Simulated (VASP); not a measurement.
# AlFe: cell size and functional

How much does the relaxed cell of AlFe depend on the functional? The starting structure is a measured crystal structure from the Crystallography Open Database. The first relaxation on each setting starts from this cell expanded by 3 % in volume.

Main program and level: VASP 6.6.1; Kohn-Sham DFT with plane waves and PAW; PBEsol, LDA, PBE, PBEsol + D3(BJ), r2SCAN, r2SCAN + rVV10, rev-vdW-DF2 and TPSS.

**1. The structure**

It takes space group Pm-3m (No. 221, cubic). The conventional cell has a = 2.910 Å, b = 2.910 Å, c = 2.910 Å, α = 90.00°, β = 90.00°, γ = 90.00°. Fe has 8 Al at 2.52 Å nearest. Nearest to Al lie 8 Fe at 2.52 Å. Farther neighbours are not listed.

**2. Relaxation with PBEsol**

PBEsol restores the gradient expansion of exchange and is tuned for the cells of solids. This run starts from the cell of an earlier relaxation, which isn't shown; the restart sets up the plane waves anew.

File INCAR:

```
SYSTEM = AlFe
PREC = Accurate
ENCUT = 450
EDIFF = 1E-06
NELM = 100
ISMEAR = 1
SIGMA = 0.15
LREAL = .FALSE.
ALGO = Normal
GGA = PS
NBANDS = 14
ISPIN = 2
MAGMOM = 3 0
LASPH = .TRUE.
LMAXMIX = 4
LORBIT = 11
LWAVE = .FALSE.
LCHARG = .FALSE.
KPAR = 4
IBRION = 2
NSW = 50
ISIF = 3
EDIFFG = -0.006
```

File POSCAR:

```
AlFe
1.0
    2.8458856008      0.0000000000      0.0000000000
    0.0000000000      2.8458856008      0.0000000000
    0.0000000000      0.0000000000      2.8458856008
Fe Al
1 1
Direct
    0.5000000000      0.5000000000      0.5000000000
    0.0000000000      0.0000000000      0.0000000000
```

File KPOINTS:

```
Automatic mesh
0
Gamma
16 16 16
0 0 0
```

PAW data sets: Fe and Al (PBE family, release 64).

Command:

```console
mpirun -np 4 vasp_std
```

The program printed:

```text
[banner, memory and clock lines left out]
running    4 mpi-ranks, on    1 nodes
 distrk:  each k-point on    1 cores,    4 groups
 distr:  one band on    1 cores,    1 groups

 POSCAR found type information on POSCAR FeAl
 POSCAR found :  2 types and       2 ions
|                                                                             |
|               ----> ADVICE to this user running VASP <----                  |
|                                                                             |
|     You enforced a specific xc type in the INCAR file but a different       |
|     [... a line on the potential file left out ...]
|     I HOPE YOU KNOW WHAT YOU ARE DOING!                                     |
|                                                                             |

 LDA part: xc-table for (Slater+PW92), standard interpolation
 POSCAR, INCAR and KPOINTS ok, starting setup
 FFT: planning ... GRIDC
 FFT: planning ... GRID_SOFT
 FFT: planning ... GRID
 WAVECAR not read
 entering main loop
       N       E                     dE             d eps       ncg     rms          rms(c)
DAV:   1     0.271445787887E+02    0.27145E+02   -0.42435E+03  9512   0.721E+02
DAV:   2    -0.140352042946E+02   -0.41180E+02   -0.36928E+02  9870   0.142E+02
DAV:   3    -0.152960914973E+02   -0.12609E+01   -0.12416E+01 11796   0.283E+01
DAV:   4    -0.153135203181E+02   -0.17429E-01   -0.17422E-01 10892   0.298E+00
DAV:   5    -0.153140716183E+02   -0.55130E-03   -0.55129E-03 12064   0.589E-01    0.165E+01
DAV:   6    -0.171629196282E+02   -0.18488E+01   -0.48825E+01 10866   0.855E+01    0.172E+01
DAV:   7    -0.137968750932E+02    0.33660E+01   -0.27999E+01 11054   0.553E+01    0.291E+00
DAV:   8    -0.137506524936E+02    0.46223E-01   -0.19632E-01 11950   0.397E+00    0.160E+00
DAV:   9    -0.137342403467E+02    0.16412E-01   -0.32938E-02 12314   0.195E+00    0.869E-01
DAV:  10    -0.137317389730E+02    0.25014E-02   -0.12602E-03 11566   0.275E-01    0.234E-01
DAV:  11    -0.137316661442E+02    0.72829E-04   -0.20363E-04 12408   0.152E-01    0.124E-01
DAV:  12    -0.137316726785E+02   -0.65343E-05   -0.27832E-05 11412   0.488E-02    0.416E-02
DAV:  13    -0.137316562669E+02    0.16412E-04   -0.51904E-06 11280   0.256E-02    0.119E-02
DAV:  14    -0.137316557258E+02    0.54110E-06   -0.41090E-07  5838   0.526E-03
   1 F= -.13731656E+02 E0= -.13731935E+02  d E =-.137317E+02  mag=     0.6794
 curvature:   0.00 expect dE= 0.000E+00 dE for cont linesearch  0.000E+00
 trial: gam= 0.00000 g(F)=  0.000E+00 g(S)=  0.140E-05 ort = 0.000E+00 (trialstep = 0.100E+01)
 search vector abs. value=  0.140E-05
 reached required accuracy - stopping structural energy minimisation
```

Elapsed: 8.6 s, on 4 MPI ranks of Intel Xeon 6975P-C (Granite Rapids), shared host; peak memory 0.69 GiB.

Lines that name or quote the potential files are left out of all logs, and their timing lines are given in words.

Parts of OUTCAR (step 2):

```text
ion  position               nearest neighbor table
   1  0.500  0.500  0.500-   2 2.46   2 2.46   2 2.46   2 2.46   2 2.46   2 2.46   2 2.46   2 2.46

  LATTYP: Found a simple cubic cell.
 ALAT       =     2.8458856008

 Subroutine GETGRP returns: Found 48 space group operations
 (whereof 48 operations were pure point group operations)

The static configuration has the point symmetry O_h .

 Found    165 irreducible k-points:

   k-points           NKPTS =    165   k-points in BZ     NKDIM =    165   number of bands    NBANDS=     14

   dimension x,y,z NGX =    20 NGY =   20 NGZ =   20
   dimension x,y,z NGXF=    40 NGYF=   40 NGZF=   40

   ENCUT  =  450.0 eV  33.07 Ry    5.75 a.u.   4.92  4.92  4.92*2*pi/ulx,y,z

   NELECT =      11.0000    total number of electrons

 k-points in reciprocal lattice and weights: Automatic mesh
   0.00000000  0.00000000  0.00000000       0.000
   0.06250000  0.00000000  0.00000000       0.001
   0.12500000  0.00000000  0.00000000       0.001
   0.18750000  0.00000000  0.00000000       0.001
   0.25000000  0.00000000  0.00000000       0.001
   0.31250000  0.00000000  0.00000000       0.001
   0.37500000  0.00000000  0.00000000       0.001
   0.43750000  0.00000000  0.00000000       0.001
   0.50000000  0.00000000  0.00000000       0.001
[...]
0.50000000  0.50000000  0.43750000       0.001
   0.50000000  0.50000000  0.50000000       0.000

 average (electrostatic) potential at core
       1 -40.2247       2 -70.5958

 E-fermi :   8.2073

 spin component 1
 k-point     1 :       0.0000    0.0000    0.0000
  band No.  band energies     occupation
    ...
      2       5.5679      1.00000
      3       5.5679      1.00000
      4       7.8866      1.00500
      5       7.8866      1.00500
      6       7.8866      1.00500
      7      14.7399      0.00000
      8      14.7399      0.00000
      9      14.7399      0.00000
     10      17.6889      0.00000
     11      17.6889      0.00000
    ...

 k-point     2 :       0.0625    0.0000    0.0000
  band No.  band energies     occupation
    ...
      2       5.5637      1.00000
      3       5.5906      1.00000
      4       7.8404      1.00147
      5       7.8404      1.00147
      6       7.8915      1.00561
      7      14.0474      0.00000
      8      14.8486      0.00000
      9      14.8486      0.00000
     10      17.6684      0.00000
     11      18.3355      0.00000
    ...

 k-point     3 :       0.1250    0.0000    0.0000
  band No.  band energies     occupation
    ...
      2       5.5343      1.00000
      3       5.6560      1.00000
      4       7.7137      1.00002
      5       7.7137      1.00002
      6       7.9053      1.00766
      7      12.7763      0.00000
      8      15.1632      0.00000
      9      15.1632      0.00000
     10      17.6076      0.00000
     11      19.4523      0.00000
    ...

 k-point     4 :       0.1875    0.0000    0.0000
  band No.  band energies     occupation
    ...
      2       5.4275      1.00000
      3       5.7562      1.00000
      4       7.5362      1.00000
      5       7.5362      1.00000
      6       7.9260      1.01172
      7      11.5170      0.00000
      8      15.6559      0.00000
      9      15.6559      0.00000
     10      17.5102      0.00000
     11      20.4622      0.00000
    ...

 k-point     5 :       0.2500    0.0000    0.0000
  band No.  band energies     occupation
    ...
      2       5.1559      1.00000
      3       5.8785      1.00000
      4       7.3422      1.00000
      5       7.3423      1.00000
      6       7.9506      1.01806
      7      10.4747     -0.00000
      8      16.2946      0.00000
      9      16.2946      0.00000
     10      17.3847      0.00000
     11      21.2914      0.00000
    ...

 k-point     6 :       0.3125    0.0000    0.0000
  band No.  band energies     occupation
    ...
      2       4.6358      1.00000
      3       6.0057      1.00000
      4       7.1620      1.00000
      5       7.1620      1.00000
      6       7.9753      1.02554
      7       9.7582     -0.00000
      8      17.0511      0.00000
      9      17.0511      0.00000
     10      17.2463      0.00000
     11      22.0127      0.00000
    ...

  Total       -0.0043915     -0.0043915     -0.0043915     -0.0000000      0.0000000     -0.0000000
  in kB       -0.3052640     -0.3052640     -0.3052640     -0.0000000      0.0000000     -0.0000000
  external PRESSURE =      -0.3052640 kB  Pullay stress =       0.0000000 kB

  energy-cutoff  :      450.00
  volume of cell :       23.05
      direct lattice vectors                 reciprocal lattice vectors
     2.845885601  0.000000000  0.000000000     0.351384469  0.000000000  0.000000000
     0.000000000  2.845885601  0.000000000     0.000000000  0.351384469  0.000000000
     0.000000000  0.000000000  2.845885601     0.000000000  0.000000000  0.351384469

 POSITION                                       TOTAL-FORCE (eV/Angst)
 -----------------------------------------------------------------------------------
      1.42294      1.42294      1.42294         0.000000      0.000000      0.000000
      0.00000      0.00000      0.00000         0.000000      0.000000      0.000000
 -----------------------------------------------------------------------------------
    total drift:                               -0.000000      0.000000     -0.000000

  FREE ENERGIE OF THE ION-ELECTRON SYSTEM (eV)
  ---------------------------------------------------
  free  energy   TOTEN  =       -13.7316557258 eV

  energy  without entropy=      -13.7324939160  energy(sigma->0) =      -13.73193512

 reached required accuracy - stopping structural energy minimisation

 total charge
# of ion       s       p       d       tot
------------------------------------------
    1        0.446   0.527   6.520   7.493
    2        0.403   0.450   0.000   0.853
--------------------------------------------------
tot          0.849   0.977   6.520   8.346

 magnetization (x)
# of ion       s       p       d       tot
------------------------------------------
    1       -0.000   0.008   0.703   0.711
    2       -0.007  -0.015   0.000  -0.022
--------------------------------------------------
tot         -0.007  -0.007   0.703   0.689

[... 6 further parts left out ...]
```

CONTCAR:

```
AlFe
   1.00000000000000
     2.8458856008000000    0.0000000000000000    0.0000000000000000
     0.0000000000000000    2.8458856008000000    0.0000000000000000
     0.0000000000000000    0.0000000000000000    2.8458856008000000
  Fe              Al
     1     1
Direct
     0.5000000000000000    0.5000000000000000    0.5000000000000000
     0.0000000000000000    0.0000000000000000    0.0000000000000000
```

The cell holds one magnetic atom, so no antiferromagnetic order fits into it. The PAW data sets were made with PBE, which is usual practice but a small mismatch for other functionals. The run keeps the 48 symmetry operations of its start, so it cannot find a distortion of lower symmetry.

With PBEsol the relaxed cell holds 11.525 Å³ an atom, -6.47 % against the measured cell, with a = 2.846 Å.

**3. Relaxation with LDA**

LDA, the lowest rung, knows the local density alone. This run starts from the cell of an earlier relaxation, which isn't shown; the restart sets up the plane waves anew.

Edit INCAR of step 2 so:

```diff
@@ -9,3 +9,3 @@
 ALGO = Normal
-GGA = PS
+GGA = CA
 NBANDS = 14
```

File POSCAR:

```
AlFe
1.0
    2.8132621040      0.0000000000      0.0000000000
    0.0000000000      2.8132621040      0.0000000000
    0.0000000000      0.0000000000      2.8132621040
Fe Al
1 1
Direct
    0.5000000000      0.5000000000      0.5000000000
    0.0000000000      0.0000000000      0.0000000000
```

KPOINTS is that of step 2.

Potentials, in the order of the species: Fe and Al (LDA family, release 64).

Command:

```console
mpirun -np 4 vasp_std
```

The program printed:

```text
[banner, memory and clock lines left out]
running    4 mpi-ranks, on    1 nodes
[...]
LDA part: xc-table for (Slater(with rela. corr.)+CA(PZ))
 , standard interpolation
 POSCAR, INCAR and KPOINTS ok, starting setup
[...]
entering main loop
       N       E                     dE             d eps       ncg     rms          rms(c)
DAV:   1     0.278417602313E+02    0.27842E+02   -0.43228E+03  9554   0.749E+02
DAV:   2    -0.143025671782E+02   -0.42144E+02   -0.38001E+02  9864   0.147E+02
DAV:   3    -0.156286713539E+02   -0.13261E+01   -0.13083E+01 11838   0.294E+01
DAV:   4    -0.156457468025E+02   -0.17075E-01   -0.17069E-01 10766   0.298E+00
[...]
DAV:  13    -0.143215475814E+02    0.14944E-05   -0.98908E-06 11468   0.289E-02    0.183E-02
DAV:  14    -0.143215460292E+02    0.15521E-05   -0.23954E-07  5576   0.554E-03    0.685E-03
DAV:  15    -0.143215458109E+02    0.21830E-06   -0.77146E-08  5304   0.269E-03
   1 F= -.14321546E+02 E0= -.14321979E+02  d E =-.143215E+02  mag=     0.6375
[...]
DAV:   4    -0.143215009164E+02    0.17674E-03   -0.35269E-04 10302   0.133E-01    0.650E-02
DAV:   5    -0.143214775488E+02    0.23368E-04   -0.44495E-05 13276   0.581E-02    0.123E-02
DAV:   6    -0.143214781524E+02   -0.60364E-06   -0.18345E-06  6450   0.113E-02
   2 F= -.14321478E+02 E0= -.14321939E+02  d E =0.676585E-04  mag=     0.6420
 trial-energy change:    0.000068  1 .order    0.000067   -0.001038    0.001172
 step:   0.4697(harm=  0.4697)  dis= 0.00000  next Energy=   -14.321790 (dE=-0.244E-03)
[...]
N       E                     dE             d eps       ncg     rms          rms(c)
DAV:   1    -0.143245019439E+02   -0.30244E-02   -0.38254E-02 10200   0.308E+00    0.482E-01
DAV:   2    -0.143264179849E+02   -0.19160E-02   -0.70196E-02 11024   0.339E+00    0.561E-01
DAV:   3    -0.143218403722E+02    0.45776E-02   -0.25424E-02 11010   0.205E+00    0.624E-02
DAV:   4    -0.143217886289E+02    0.51743E-04   -0.10338E-04 10278   0.738E-02    0.327E-02
DAV:   5    -0.143217821560E+02    0.64728E-05   -0.13006E-05 13406   0.328E-02    0.574E-03
DAV:   6    -0.143217822813E+02   -0.12529E-06   -0.28348E-07  5532   0.378E-03
   3 F= -.14321782E+02 E0= -.14322229E+02  d E =-.236470E-03  mag=     0.6396
[...]
reached required accuracy - stopping structural energy minimisation
```

Run time: 14 s. Hardware: 4 MPI ranks; peak memory 0.66 GiB.

From OUTCAR (step 3):

```text
  Total        0.0021441      0.0021441      0.0021441     -0.0000000      0.0000000     -0.0000000
  in kB        0.1536584      0.1536584      0.1536584     -0.0000000      0.0000000     -0.0000000
  external PRESSURE =       0.1536584 kB  Pullay stress =       0.0000000 kB

 POSITION                                       TOTAL-FORCE (eV/Angst)
 -----------------------------------------------------------------------------------
      1.40854      1.40854      1.40854        -0.000000      0.000000      0.000000
      0.00000      0.00000      0.00000         0.000000     -0.000000      0.000000
 -----------------------------------------------------------------------------------
    total drift:                               -0.000000      0.000000     -0.000000

  FREE ENERGIE OF THE ION-ELECTRON SYSTEM (eV)
  ---------------------------------------------------
  free  energy   TOTEN  =       -14.3217822813 eV

  energy  without entropy=      -14.3231233166  energy(sigma->0) =      -14.32222929

 magnetization (x)
# of ion       s       p       d       tot
------------------------------------------
    1       -0.001   0.008   0.647   0.654
    2       -0.005  -0.011   0.000  -0.016
--------------------------------------------------
tot         -0.006  -0.003   0.647   0.638

[... 2 parts as in an earlier step ...]

[... 2 further parts left out ...]
[key lines of the parts left out:]
E-fermi :   8.4019
```

With LDA the relaxed cell holds 11.178 Å³ an atom, -9.28 % against the measured cell, with a = 2.817 Å. That is -3.01 % from PBEsol.

**4. Relaxation with PBE**

PBE, the usual starting point, adds the gradient of the density. This run starts from the cell of an earlier relaxation, which isn't shown; the restart sets up the plane waves anew.

Edit INCAR of step 3 so:

```diff
@@ -9,3 +9,3 @@
 ALGO = Normal
-GGA = CA
+GGA = PE
 NBANDS = 14
```

File POSCAR:

```
AlFe
1.0
    2.8739569714      0.0000000000      0.0000000000
    0.0000000000      2.8739569714      0.0000000000
    0.0000000000      0.0000000000      2.8739569714
Fe Al
1 1
Direct
    0.5000000000      0.5000000000      0.5000000000
    0.0000000000      0.0000000000      0.0000000000
```

KPOINTS is that of step 3.

PAW data sets: Fe and Al (PBE family, release 64).

Command:

```console
mpirun -np 4 vasp_std
```

The program printed:

```text
[banner, memory and clock lines left out]
running    4 mpi-ranks, on    1 nodes
[...]
LDA part: xc-table for (Slater+PW92), standard interpolation
 POSCAR, INCAR and KPOINTS ok, starting setup
[...]
entering main loop
       N       E                     dE             d eps       ncg     rms          rms(c)
DAV:   1     0.286400721488E+02    0.28640E+02   -0.42101E+03  9440   0.714E+02
DAV:   2    -0.127986323896E+02   -0.41439E+02   -0.37181E+02  9888   0.142E+02
DAV:   3    -0.140552029624E+02   -0.12566E+01   -0.12401E+01 11894   0.282E+01
DAV:   4    -0.140730974556E+02   -0.17894E-01   -0.17882E-01 10808   0.302E+00
[...]
DAV:  12    -0.126486864094E+02   -0.66795E-06   -0.48933E-05 11960   0.591E-02    0.515E-02
DAV:  13    -0.126486805036E+02    0.59058E-05   -0.24047E-06 10172   0.155E-02    0.184E-02
DAV:  14    -0.126486804943E+02    0.92829E-08   -0.25723E-06  7260   0.160E-02
   1 F= -.12648680E+02 E0= -.12648878E+02  d E =-.126487E+02  mag=     0.6901
[...]
reached required accuracy - stopping structural energy minimisation
```

Elapsed: 8.8 s, on 4 MPI ranks; peak memory 0.69 GiB; 33 s of CPU time.

Parts of OUTCAR (step 4):

```text
  Total       -0.0094473     -0.0094473     -0.0094473      0.0000000      0.0000000     -0.0000000
  in kB       -0.6376413     -0.6376413     -0.6376413      0.0000000      0.0000000     -0.0000000
  external PRESSURE =      -0.6376413 kB  Pullay stress =       0.0000000 kB

 POSITION                                       TOTAL-FORCE (eV/Angst)
 -----------------------------------------------------------------------------------
      1.43698      1.43698      1.43698         0.000000      0.000000      0.000000
      0.00000      0.00000      0.00000         0.000000      0.000000      0.000000
 -----------------------------------------------------------------------------------
    total drift:                               -0.000000      0.000000     -0.000000

  FREE ENERGIE OF THE ION-ELECTRON SYSTEM (eV)
  ---------------------------------------------------
  free  energy   TOTEN  =       -12.6486804943 eV

  energy  without entropy=      -12.6492736972  energy(sigma->0) =      -12.64887823

 magnetization (x)
# of ion       s       p       d       tot
------------------------------------------
    1        0.000   0.008   0.721   0.730
    2       -0.008  -0.016   0.000  -0.024
--------------------------------------------------
tot         -0.007  -0.008   0.721   0.706

[... 2 parts as in an earlier step ...]

[... 2 further parts left out ...]
[key lines of the parts left out:]
E-fermi :   8.0320
```

With PBE the relaxed cell holds 11.869 Å³ an atom, -3.67 % against the measured cell, with a = 2.874 Å. That is +2.99 % from PBEsol.

(Continued in part 2 of 3.)

[Lines on the potential files, build, host, timing and source positions are cut from VASP's logs without a mark.]

[Logs are printed without paths, hosts, clocks, repeated set-up lines and the standing remarks that a program may print on its own settings, such as how far it seeks lower states.]

[Hosts, paths, dates, database ids (printed as entryN), source tags and the programs' standing remarks are cut or masked in the printed files.]
